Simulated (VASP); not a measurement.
Computed with modified Becke-Johnson potential (mBJ), VASP's PBE PAW potentials (set 64) (plane waves; VASP).

The input files of a VASP run:

INCAR:
```
ALGO = Normal
EDIFF = 1E-6
ENCUT = 520
ISIF = 0
ISMEAR = 0
LASPH = T
LCHARG = F
LMAXMIX = 4
LMIXTAU = T
LORBIT = 11
LREAL = F
LWAVE = F
METAGGA = MBJ
NELM = 200
PREC = Accurate
SIGMA = 0.05
SYSTEM = BAs
```

KPOINTS:
```
Automatic mesh
0
Gamma
7 7 5
0 0 0
```

File POSCAR:
```
BAs
9.5999660
  0.3486298504   0.0000000000   0.0000000000
  0.0000000000   0.3486298504   0.0000000000
  0.0000000000   0.0000000000   0.4999999767
B As
2 2
Cartesian
  0.0000000000   0.0000000000   0.0000000000
  0.1743149252   0.1743149252   0.2499999883
  0.1743149252   0.0000000000   0.1249999942
  0.0000000000   0.1743149252   0.3749999825
```

File KPOINTS_OPT:
```
k-points along high-symmetry lines
15
Line-mode
Reciprocal
  0.000000   0.000000   0.000000 ! GAMMA
  0.500000   0.500000   0.000000 ! S

  0.000000   0.000000   0.000000 ! GAMMA
  0.000000   0.000000   0.500000 ! Z

  0.000000   0.000000   0.000000 ! GAMMA
  0.500000   0.000000   0.000000 ! X

  0.000000   0.000000   0.000000 ! GAMMA
  0.000000   0.500000   0.000000 ! Y

  0.000000   0.000000   0.000000 ! GAMMA
  0.500000   0.000000   0.500000 ! U

  0.000000   0.000000   0.000000 ! GAMMA
  0.000000   0.500000   0.500000 ! T

  0.500000   0.500000   0.000000 ! S
  0.500000   0.500000   0.500000 ! R

  0.000000   0.000000   0.500000 ! Z
  0.500000   0.500000   0.500000 ! R
```

POTCAR, in this order: B As (PBE.64 set). Program: vasp_std. Read from the step before: WAVECAR.

Output of the run:

File OUTCAR:
```
 ion  position               nearest neighbor table
   1  0.000  0.000  0.000-   3 2.06   4 2.06   4 2.06   3 2.06
   2  0.500  0.500  0.500-   3 2.06   4 2.06   3 2.06   4 2.06
   3  0.500  0.000  0.250-   1 2.06   2 2.06   2 2.06   1 2.06
   4  0.000  0.500  0.750-   1 2.06   2 2.06   1 2.06   2 2.06
  LATTYP: Found a simple tetragonal cell.
 ALAT       =     3.3468347108
 C/A-ratio  =     1.4341857877
 Subroutine PRICEL returns following result:
  LATTYP: Found a body centered tetragonal cell.
 ALAT       =     3.3468347108
 C/A-ratio  =     1.4341857877
 Subroutine GETGRP returns: Found  8 space group operations
The static configuration has the point symmetry D_2d.
The dynamic configuration has the point symmetry D_2d.
 Subroutine INISYM returns: Found  8 space group operations
 Subroutine IBZKPT returns following result:
 Found     30 irreducible k-points:

 Following reciprocal coordinates:
            Coordinates               Weight
  0.000000  0.000000  0.000000      1.000000
  0.142857  0.000000  0.000000      4.000000
  0.285714  0.000000  0.000000      4.000000
  0.428571  0.000000  0.000000      4.000000
  0.142857  0.142857  0.000000      4.000000
  0.285714  0.142857  0.000000      8.000000
  0.428571  0.142857  0.000000      8.000000
  0.285714  0.285714  0.000000      4.000000
  0.428571  0.285714  0.000000      8.000000
  0.428571  0.428571  0.000000      4.000000
  0.000000  0.000000  0.200000      2.000000
  0.142857  0.000000  0.200000      8.000000
  0.285714  0.000000  0.200000      8.000000
  0.428571  0.000000  0.200000      8.000000
  0.142857  0.142857  0.200000      8.000000
  0.285714  0.142857  0.200000     16.000000
  0.428571  0.142857  0.200000     16.000000
  0.285714  0.285714  0.200000      8.000000
  0.428571  0.285714  0.200000     16.000000
...
```

**OSZICAR**
```
       N       E                     dE             d eps       ncg     rms          rms(c)
DAV:   1     0.231028997717E+03    0.23103E+03   -0.21623E+00   720   0.187E+01    0.162E+00
DAV:   2     0.230863753704E+03   -0.16524E+00   -0.20794E+00   720   0.145E+01    0.348E+00
DAV:   3     0.230786601911E+03   -0.77152E-01   -0.64100E-02   928   0.177E+00    0.406E+00
DAV:   4     0.231119903976E+03    0.33330E+00   -0.10116E-02   864   0.929E-01    0.342E+00
DAV:   5     0.231845481892E+03    0.72558E+00   -0.93651E-02   828   0.226E+00    0.216E+00
DAV:   6     0.232130739682E+03    0.28526E+00   -0.17409E-02   780   0.889E-01    0.160E+00
DAV:   7     0.232196646792E+03    0.65907E-01   -0.21633E-03   888   0.460E-01    0.140E+00
DAV:   8     0.232187206904E+03   -0.94399E-02   -0.81532E-03   848   0.604E-01    0.838E-01
DAV:   9     0.232193875925E+03    0.66690E-02   -0.39312E-03   904   0.427E-01    0.385E-01
DAV:  10     0.232216043709E+03    0.22168E-01   -0.85146E-04   960   0.208E-01    0.156E-01
DAV:  11     0.232206620023E+03   -0.94237E-02   -0.68904E-04   804   0.238E-01    0.186E-02
DAV:  12     0.232207541928E+03    0.92191E-03   -0.38501E-04   772   0.169E-01    0.391E-02
DAV:  13     0.232204277241E+03   -0.32647E-02   -0.72846E-05   772   0.782E-02    0.664E-03
DAV:  14     0.232205706783E+03    0.14295E-02   -0.92246E-06   876   0.259E-02    0.151E-02
DAV:  15     0.232204081341E+03   -0.16254E-02   -0.31402E-06   760   0.160E-02    0.315E-03
DAV:  16     0.232204676835E+03    0.59549E-03   -0.37449E-07   408   0.673E-03    0.115E-03
DAV:  17     0.232205081195E+03    0.40436E-03   -0.66711E-08   408   0.295E-03    0.339E-04
DAV:  18     0.232205088670E+03    0.74747E-05   -0.29102E-08   396   0.125E-03    0.393E-04
DAV:  19     0.232205199646E+03    0.11098E-03   -0.56631E-09   388   0.725E-04    0.103E-04
DAV:  20     0.232205169576E+03   -0.30070E-04   -0.37138E-09   396   0.499E-04    0.279E-05
DAV:  21     0.232205165403E+03   -0.41729E-05   -0.60724E-10   384   0.238E-04    0.315E-05
DAV:  22     0.232205165786E+03    0.38272E-06   -0.19121E-10   396   0.110E-04
   1 F= 0.23220517E+03 E0= 0.23220517E+03  d E =-.424186E-12
       N       E                     dE             ncg
       N       E                     dE             ncg
       N       E                     dE             ncg
       N       E                     dE             ncg
```

**OUTCAR**
```
------------------------ aborting loop because EDIFF is reached ----------------------------------------
  volume of cell :       53.77
      direct lattice vectors                 reciprocal lattice vectors
     3.346834711  0.000000000  0.000000000     0.298789778  0.000000000  0.000000000
     0.000000000  3.346834711  0.000000000     0.000000000  0.298789778  0.000000000
     0.000000000  0.000000000  4.799982776     0.000000000  0.000000000  0.208334081
  FREE ENERGIE OF THE ION-ELECTRON SYSTEM (eV)
  ---------------------------------------------------
  free  energy   TOTEN  =       232.2051657861 eV

  energy  without entropy=      232.2051657861  energy(sigma->0) =      232.20516579

     CMBJ =    1.0000

     CMBJA=   -0.0120

     CMBJB=    1.0230

     CMBJE=    0.5000

    CMBJ =    1.2138

 total charge

# of ion       s       p       d       tot
------------------------------------------
    1        0.671   1.172   0.000   1.843
    2        0.671   1.172   0.000   1.843
    3        1.197   1.718   0.104   3.019
    4        1.197   1.718   0.104   3.019
--------------------------------------------------
tot          3.737   5.780   0.209   9.725
```
(Selected blocks of OUTCAR.)

File OUTCAR:
```
 val. band max:        6.1101687817   @ k =   0.0000   0.0000   0.0000

 cond. band min:       7.7589975085   @ k =   0.4286   0.4286   0.0000


 Fermi energy:         6.3344030033

 k-point     1 :       0.0000    0.0000    0.0000
  band No.  band energies     occupation
      1      -9.3228      2.00000
      2      -5.0620      2.00000
      3      -2.6521      2.00000
      4       2.1614      2.00000
      5       2.1614      2.00000
      6       5.9595      2.00000
      7       6.1102      2.00000
      8       6.1102      2.00000
      9       8.0843      0.00000
     10       8.3072      0.00000
     11       9.8403      0.00000
     12       9.8403      0.00000

 k-point     2 :       0.1429    0.0000    0.0000
  band No.  band energies     occupation
      1      -9.0946      2.00000
      2      -5.0145      2.00000
      3      -2.5168      2.00000
      4       1.1679      2.00000
      5       2.3587      2.00000
      6       4.6315      2.00000
      7       5.1069      2.00000
      8       5.9758      2.00000
      9       8.3903      0.00000
     10       9.9337      0.00000
     11      10.0904      0.00000
     12      10.1695      0.00000

 k-point     3 :       0.2857    0.0000    0.0000
  band No.  band energies     occupation
      1      -8.4238      2.00000
      2      -5.1885      2.00000
      3      -2.1390      2.00000
      4       0.1592      2.00000
      5       2.3035      2.00000
      6       2.9251      2.00000
      7       3.4157      2.00000
      8       5.5185      2.00000
      9       8.9888      0.00000
     10      10.7103      0.00000
     11      10.8337      0.00000
     12      11.5195      0.00000

 k-point     4 :       0.4286    0.0000    0.0000
  band No.  band energies     occupation
      1      -7.3691      2.00000
      2      -6.1166      2.00000
      3      -1.2886      2.00000
      4       0.2418      2.00000
      5       0.5072      2.00000
      6       1.7502      2.00000
...
```

mBJ is a potential without an energy functional, so only the levels count.

The compound is BAs in the zinc blende structure. This cell is a film held at an in-plane strain of -1 % and -1 %.
